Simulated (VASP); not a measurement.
# NaInSeS2 (a cell with a defect) in VASP: single point with r2SCAN

Aim: the single point of NaInSeS2 (a cell with a defect) with r2SCAN.

All numbers are computed with VASP 6.6.1; they aren't measurements. Logs are shortened: lines on timing, memory, paths and dates and some standing lists are left out, and cuts for length are marked.

## (1) Starting point

The cell holds a defect, 5 atoms: a = 4.026 Å, b = 4.025 Å, c = 7.419 Å, α = 74.52°, β = 105.39°, γ = 120.12°.

The cell was built by a generator and needn't be a form met in nature.

## (2) Single point, r2SCAN

Contents of POSCAR:

```
NaInSeS2
1.0
    4.0259130000     -0.0037140000      0.0130530000
   -2.0161730000      3.4831590000     -0.0100370000
   -1.9911450000      1.1551840000      7.0530990000
Na S In Se
1 2 1 1
Direct
    0.4941840000      0.4681230000      0.5122560000
    0.3743050000      0.8200740000      0.8001100000
    0.7073610000      0.2611660000      0.2385440000
    0.9614020000      0.9904560000      0.9950790000
    0.0480230000      0.8970670000      0.3157520000
```

Contents of INCAR.step1:

```
ALGO     = Normal         # electronic algorithm
EDIFF    = 1E-4           # SCF threshold, eV
ENCUT    = 520            # plane-wave cutoff, eV
GGA      = PE             # functional
ISMEAR   = 0              # smearing method
LASPH    = T              # aspherical terms in the spheres
LCHARG   = F              # write CHGCAR
LREAL    = F              # projectors in reciprocal space
LWAVE    = T              # write WAVECAR
NBANDS   = 27             # bands
NELM     = 100            # most SCF steps
PREC     = Accurate       # precision mode
SIGMA    = 0.0168         # smearing width, eV
```

Contents of INCAR.step2:

```
ALGO     = Normal         # electronic algorithm
EDIFF    = 1E-6           # SCF threshold, eV
ENCUT    = 520            # plane-wave cutoff, eV
ISIF     = 2              # what is computed and relaxed
ISMEAR   = 0              # smearing method
ISTART   = 1            
LASPH    = T              # aspherical terms in the spheres
LCHARG   = T              # write CHGCAR
LELF     = T              # ELF
LMIXTAU  = T            
LREAL    = F              # projectors in reciprocal space
LVHAR    = T            
LWAVE    = F              # write WAVECAR
METAGGA  = R2SCAN         # meta-GGA
NBANDS   = 27             # bands
NELM     = 100            # most SCF steps
PREC     = Accurate       # precision mode
SIGMA    = 0.0168         # smearing width, eV
```

Contents of KPOINTS:

```
k-points
0
Gamma
  5 5 3
```

Potentials or basis: VASP PAW PBE potentials, release 64 (Na_pv, S, In_d, Se).

Run with:

```
$ cat potpaw_PBE.64/Na_pv/POTCAR potpaw_PBE.64/S/POTCAR potpaw_PBE.64/In_d/POTCAR potpaw_PBE.64/Se/POTCAR > POTCAR
$ cp INCAR.step1 INCAR
$ mpirun -np 1 vasp_std > vasp.out
$ cp INCAR.step2 INCAR
$ mpirun -np 1 vasp_std > vasp.out
```

OUTCAR:

```text
EDIFF = 1E-6
   ENCUT = 520
   ISIF = 2
   ISMEAR = 0
   ISTART = 1
   LASPH = T
   LREAL = F
   METAGGA = R2SCAN
   NELM = 100
   PREC = Accurate

 ion  position               nearest neighbor table
   1  0.494  0.468  0.512-   5 2.57   5 2.62
   2  0.374  0.820  0.800-   4 2.29   4 2.88   4 3.02
   3  0.707  0.261  0.239-   5 2.35   5 2.37   5 2.44   4 2.84   4 2.89   4 2.94
   4  0.961  0.990  0.995-   5 2.27   2 2.29   3 2.84   2 2.88   3 2.89   3 2.94   2 3.02
   5  0.048  0.897  0.316-   4 2.27   3 2.35   3 2.37   3 2.44   1 2.57   1 2.62

  LATTYP: Found a triclinic cell.
 ALAT       =     4.0246056859
 B/A-ratio  =     0.9983981734
 C/A-ratio  =     1.8434732507
 COS(alpha) =     0.0013077932
 COS(beta)  =     0.2668287267
 COS(gamma) =     0.4988679879

  Lattice vectors:

 A1 = (   2.0161730000,  -3.4831590000,   0.0100370000)
 A2 = (  -2.0097400000,  -3.4794450000,  -0.0030160000)
 A3 = (   1.9911450000,  -1.1551840000,  -7.0530990000)

Analysis of symmetry for initial positions (statically):
=====================================================================
 Subroutine PRICEL returns:
 Original cell was already a primitive cell.

 Routine SETGRP: Setting up the symmetry group for a
 triclinic supercell.

 Subroutine GETGRP returns: Found  1 space group operations
 (whereof  1 operations were pure point group operations)
 out of a pool of  2 trial point group operations.

The static configuration has the point symmetry C_1 .

Analysis of symmetry for dynamics (positions and initial velocities):
=====================================================================
 Subroutine PRICEL returns:
 Original cell was already a primitive cell.

 Routine SETGRP: Setting up the symmetry group for a
 triclinic supercell.

 Subroutine GETGRP returns: Found  1 space group operations
 (whereof  1 operations were pure point group operations)
 out of a pool of  2 trial point group operations.

The dynamic configuration has the point symmetry C_1 .

 Subroutine INISYM returns: Found  1 space group operations
 (whereof  1 operations are pure point group operations),
 and found     1 'primitive' translations

----------------------------------------------------------------------------------------

                                     Primitive cell

  volume of cell :      98.9588

  direct lattice vectors                    reciprocal lattice vectors
     4.025913000 -0.003714000  0.013053000     0.248372691  0.143900845  0.046548912
    -2.016173000  3.483159000 -0.010037000     0.000417081  0.287201922 -0.046921303
    -1.991145000  1.155184000  7.053099000    -0.000459064  0.000142392  0.141628729

  length of vectors
     4.025935874  4.024605686  7.419252927     0.290797607  0.291009839  0.141629545

  position of ions in fractional coordinates (direct lattice)
     0.494184000  0.468123000  0.512256000
     0.374305000  0.820074000  0.800110000
     0.707361000  0.261166000  0.238544000
     0.961402000  0.990456000  0.995079000
     0.048023000  0.897067000  0.315752000

  ion indices of the primitive-cell ions
   primitive index   ion index
                 1           1
                 2           2
                 3           3
                 4           4
                 5           5

----------------------------------------------------------------------------------------

 KPOINTS: k-points

Automatic generation of k-mesh.
 Grid dimensions read from file:
 generate k-points for:    5    5    3

 Generating k-lattice:

  Cartesian coordinates                     Fractional coordinates (reciprocal lattice)
     0.049674538  0.028780169  0.009309782     0.200000000 -0.000000000 -0.000000000
     0.000083416  0.057440384 -0.009384261     0.000000000  0.200000000 -0.000000000
    -0.000153021  0.000047464  0.047209576    -0.000000000  0.000000000  0.333333333

  Length of vectors
     0.058159521  0.058201968  0.047209848

  Shift w.r.t. Gamma in fractional coordinates (k-lattice)
     0.000000000  0.000000000  0.000000000

 Subroutine IBZKPT returns following result:
 ===========================================

 Found     38 irreducible k-points:

 Following reciprocal coordinates:
            Coordinates               Weight
  0.000000  0.000000  0.000000      1.000000
  0.200000 -0.000000 -0.000000      2.000000
  0.400000 -0.000000 -0.000000      2.000000
  0.000000  0.200000 -0.000000      2.000000
  0.200000  0.200000 -0.000000      2.000000
  0.400000  0.200000 -0.000000      2.000000
[... 16 lines left out ...]
 -0.200000  0.200000  0.333333      2.000000
  0.000000  0.400000  0.333333      2.000000
 [... further k-points ...]
   k-points           NKPTS =     38   k-points in BZ     NKDIM =     38   number of bands    NBANDS=     27
   number of dos      NEDOS =    301   number of ions     NIONS =      5
   total plane-waves  NPLWV =  50400
   dimension x,y,z NGX =    30 NGY =   30 NGZ =   56
   dimension x,y,z NGXF=    60 NGYF=   60 NGZF=  112
   ions per type =               1   2   1   1
   NGX,Y,Z   is equivalent  to a cutoff of  12.39, 12.39, 12.55 a.u.
   NGXF,Y,Z  is equivalent  to a cutoff of  24.78, 24.78, 25.10 a.u.
 SYSTEM =  unknown system
   PREC   = accura    normal or accurate (medium, high low for compatibility)
   ISTART =      1    job   : 0-new  1-cont  2-samecut
   ICHARG =      0    charge: 1-file 2-atom 10-const
   ISPIN  =      1    spin polarized calculation?
   LNONCOLLINEAR =      F non collinear calculations
   LSORBIT =      F    spin-orbit coupling
   LASPH  =      T    aspherical Exc in radial PAW
   ENCUT  =  520.0 eV  38.22 Ry    6.18 a.u.   7.49  7.48 13.79*2*pi/ulx,y,z
   NELM   =    100;   NELMIN=  2; NELMDL=  0     # of ELM steps
   EDIFF  = 0.1E-05   stopping-criterion for ELM
   LREAL  =      F    real-space projection
   EDIFFG = 0.1E-04   stopping-criterion for IOM
   NSW    =      0    number of steps for IOM
   IBRION =     -1    ionic relax: 0-MD 1-quasi-New 2-CG
   NFREE  =      0    steps in history (QN), initial steepest desc. (CG)
   ISIF   =      2    stress and relaxation
   ISYM   =      2    0-nonsym 1-usesym 2-fastsym
   POTIM  = 0.5000    time-step for ionic-motion
   TEBEG  =    0.0;   TEEND  =   0.0 temperature during run
   PSTRESS=    0.0 pullay stress
   NELECT =      38.0000    total number of electrons
   NUPDOWN=      -1.0000    fix difference up-down
   EMIN   =  10.00;   EMAX   =-10.00  energy-range for DOS
   EFERMI =   0.00;   METHOD = LEGACY
   ISMEAR =     0;   SIGMA  =   0.02  broadening in eV -4-tet -1-fermi 0-gaus
   EFERMI_NEDOS =   21; number of points for ismear=-14 and -15
   IALGO  =     38    algorithm
   IMIX   =      4    mixing-type and parameters
     AMIX     =   0.40;   BMIX     =  1.00
     AMIX_MAG =   1.60;   BMIX_MAG =  1.00
  volume/ion in A,a.u.               =      19.79       133.56
  Fermi-wavevector in a.u.,A,eV,Ry     =   1.189920  2.248624 19.264633  1.415911
  Thomas-Fermi vector in A             =   2.326017
   LORBIT       =      0    0 simple, 1 ext, 2 COOP (PROOUT), +10 PAW based schemes
   METAGGA = R2SCAN    functional components
   LHFCALC =     F    Hartree Fock is set to
   AEXX    =    0.0000 exact exchange contribution
   IVDW    =     0    specifies the selected vdW correction
   LEPSILON=     F    determine dielectric tensor
   LRPA    =     F    only Hartree local field effects (RPA)
 non-spin polarized calculation
 Gauss-broadening in eV      SIGMA  =   0.02
  energy-cutoff  :      520.00
  volume of cell :       98.96
 maximum number of plane-waves:      2683
 NGX is ok and might be reduce to    30
   NGX = 15   NGY = 15   NGZ = 27

 number of electron      38.0000010 magnetization

 Free energy of the ion-electron system (eV)
  ---------------------------------------------------
  ext. energy  EPLUGINS =         0.00000000
  ---------------------------------------------------
  free energy    TOTEN  =       -55.30724599 eV

  energy without entropy =      -55.30659569  energy(sigma->0) =      -55.30692084

 E-fermi :   6.9063     XC(G=0): -10.3511

 val. band max:        6.9010372934   @ k =  -0.0000  -0.4000   0.3333
 cond. band min:       6.9131007025   @ k =  -0.4000  -0.2000   0.3333
 fundamental gap:      0.0120634091
 Fermi energy:         6.9062844174

 k-point     1 :       0.0000    0.0000    0.0000
  band No.  band energies     occupation
      1     -19.2958      2.00000
      2     -19.2706      2.00000
      3     -19.2439      2.00000
      4     -12.1874      2.00000
      5     -10.3000      2.00000
      6      -9.9109      2.00000
[... 19 lines left out ...]
     26      12.7084      0.00000
     27      13.8098      0.00000

 k-point     2 :       0.2000   -0.0000   -0.0000
  band No.  band energies     occupation
      1     -19.3052      2.00000
      2     -19.2700      2.00000
      3     -19.2425      2.00000
      4     -11.9021      2.00000
      5     -10.3687      2.00000
      6      -9.9086      2.00000
[... 19 lines left out ...]
     26      12.5393      0.00000
     27      13.8340      0.00000

 k-point     3 :       0.4000   -0.0000   -0.0000
  band No.  band energies     occupation
      1     -19.3191      2.00000
      2     -19.2706      2.00000
      3     -19.2399      2.00000
      4     -11.3340      2.00000
      5     -10.5037      2.00000
      6      -9.9179      2.00000
[... 19 lines left out ...]
     26      13.4408      0.00000
     27      13.8127      0.00000

 k-point     4 :       0.0000    0.2000   -0.0000
  band No.  band energies     occupation
      1     -19.3024      2.00000
      2     -19.2721      2.00000
      3     -19.2432      2.00000
      4     -11.8840      2.00000
      5     -10.3302      2.00000
      6      -9.9828      2.00000
[... 19 lines left out ...]
     26      13.0637      0.00000
     27      13.8601      0.00000
[... 516 lines left out ...]
      4     -11.4315      2.00000
      5     -10.4353      2.00000
      6      -9.9755      2.00000
[... 19 lines left out ...]
     26      12.7540      0.00000
     27      13.1830      0.00000

 k-point    23 :      -0.2000    0.2000    0.3333
  band No.  band energies     occupation
      1     -19.2979      2.00000
      2     -19.2747      2.00000
      3     -19.2436      2.00000
      4     -11.8793      2.00000
      5     -10.3317      2.00000
      6      -9.9844      2.00000
[... 19 lines left out ...]
     26      13.2104      0.00000
     27      14.1647      0.00000

 k-point    24 :       0.0000    0.4000    0.3333
  band No.  band energies     occupation
      1     -19.3135      2.00000
      2     -19.2751      2.00000
      3     -19.2409      2.00000
      4     -11.2507      2.00000
      5     -10.4132      2.00000
      6     -10.0359      2.00000
[... 19 lines left out ...]
     26      13.5337      0.00000
     27      13.9503      0.00000

 [... further k-points ...]

------------------------ aborting loop because EDIFF is reached ----------------------------------------

  FORCE on cell =-STRESS in cart. coord.  units (eV):
  Direction    XX          YY          ZZ          XY          YZ          ZX
  --------------------------------------------------------------------------------------
  -------------------------------------------------------------------------------------
  Total       13.5188002     12.2562709     14.0287030      2.3589514      1.8502410      1.7192429
  in kB      218.8741011    198.4333099    227.1296060     38.1922479     29.9560482     27.8351436
  external PRESSURE =     214.8123390 kB  Pullay stress =       0.0000000 kB

 VOLUME and BASIS-vectors are now :
 -----------------------------------------------------------------------------
  energy-cutoff  :      520.00
  volume of cell :       98.96
      direct lattice vectors                 reciprocal lattice vectors
     4.025913000 -0.003714000  0.013053000     0.248372691  0.143900845  0.046548912
    -2.016173000  3.483159000 -0.010037000     0.000417081  0.287201922 -0.046921303
    -1.991145000  1.155184000  7.053099000    -0.000459064  0.000142392  0.141628729

 POSITION                                       TOTAL-FORCE (eV/Angst)
 -----------------------------------------------------------------------------------
      0.02575      2.22046      3.61474        -0.626058      0.221969      1.141831
     -1.73963      3.77933      5.63991        -1.739625     -0.980140     -0.672676
      1.84624      1.18262      1.68909        -0.198791     -0.170658      0.308445
     -0.10776      4.59584      7.02100         2.056318      0.735926     -4.283899
     -2.24401      3.48920      2.21865         0.508156      0.192903      3.506300
 -----------------------------------------------------------------------------------
    total drift:                               -0.024631     -0.022881     -0.005338

  FREE ENERGIE OF THE ION-ELECTRON SYSTEM (eV)
  ---------------------------------------------------
  free  energy   TOTEN  =       -55.3072459885 eV

  energy  without entropy=      -55.3065956912  energy(sigma->0) =      -55.30692084
```

Run time: 4.7 min. Hardware: 1 thread of Intel Xeon Platinum 8488C (Sapphire Rapids), shared host; peak memory 0.29 GiB.

What came out:

```yaml
Free_energy: -55.3072 eV
Pressure: 21.5 GPa
Largest_force: 4.809 eV/Å
Band_gap_on_the_k_mesh: none (metal or under the smearing width)
```

Forces on the atoms (eV/Å):
```
Na  -0.626  0.222  1.142
S   -1.740 -0.980 -0.673
S   -0.199 -0.171  0.308
In   2.056  0.736 -4.284
Se   0.508  0.193  3.506
```

Caveat: the k mesh is coarse (spacing up to 0.37 Å⁻¹), so the values aren't converged; so large a pressure means that the cell lies far from this level's equilibrium, or that cutoff or potentials fall short; the potentials were made for another functional, which shifts forces and pressure.
